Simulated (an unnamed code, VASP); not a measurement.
## Al2BC3: VASP beside the unnamed code

```
CELL_PARAMETERS angstrom
3.52920 0.00000 0.00000
-1.76460 3.05638 0.00000
0.00000 0.00000 7.06846
ATOMIC_POSITIONS crystal
Al 0.66667 0.33333 0.23765
Al 0.66667 0.33333 0.76235
B 0.00000 0.00000 0.00000
C 0.00000 0.00000 0.50000
C 0.33333 0.66667 0.00000
C 0.33333 0.66667 0.50000
```

Change from the starting cell: species swapped into the Ce2CoSi3 type (P-6m2, No. 187).

Alike in both runs: task relaxation of cell and atoms; functional PBE; k mesh 6 × 6 × 4; occupations gaussian, width 0.1 eV; no spin polarisation.

|  | VASP | unnamed code |
| --- | --- | --- |
| version | VASP 6.6.1 | unnamed code |
| potentials or method | VASP PAW PBE potentials, release 64 (Al, B, C) | scalar-relativistic, plane waves, PAW |
| plane-wave cutoff (eV) | 600 | 420 |
| valence electrons in the cell | 21 | 21 |

The unnamed code gave:

```
gap on the k mesh at the Fermi level, each at its own relaxed structure (eV) : none
relaxed volume (Å³/atom)                                                     : 11.33
relaxed cell length with the largest relative difference (Å)                 : 11.338
energy change over the relaxation (meV/atom)                                 : -1711
```

Problem. Which values does VASP return?

Solution. gap on the k mesh at the Fermi level, each at its own relaxed structure (eV): none; relaxed volume (Å³/atom): 10.56; relaxed cell length with the largest relative difference (Å): 10.588; energy change over the relaxation (meV/atom): -1678.

A gap of «none» marks a metal or a gap that the smearing closes. One of these differences is far larger than is usual between the two programs; its cause wasn't traced.

Caveats: the volume moved by over 15 % (VASP); this functional lacks dispersion, which binds the layers, so the pressure and a relaxed spacing across them are unreliable.

Cost of the runs:

|  | VASP | unnamed code |
| --- | --- | --- |
| wall time | not given | 149 s |
| run on | 1 core | 1 thread |
| processor | AMD EPYC 7R43 (Zen 3) | Intel Xeon at 2.5 GHz (Skylake/Cascade Lake) |
| launch command | `mpirun -np 1 vasp_std > vasp.out` | `dft run input.yaml --threads 1 --pin off --max-ram 2560MiB --backend cpu --events-out ev --progress --plain --runs-dir out` |

Each run was timed once on a shared host, so it is rough. The unnamed code's time covers its whole relaxation, of 24 steps. The unnamed code was a development build. These times show the scale of the cost.
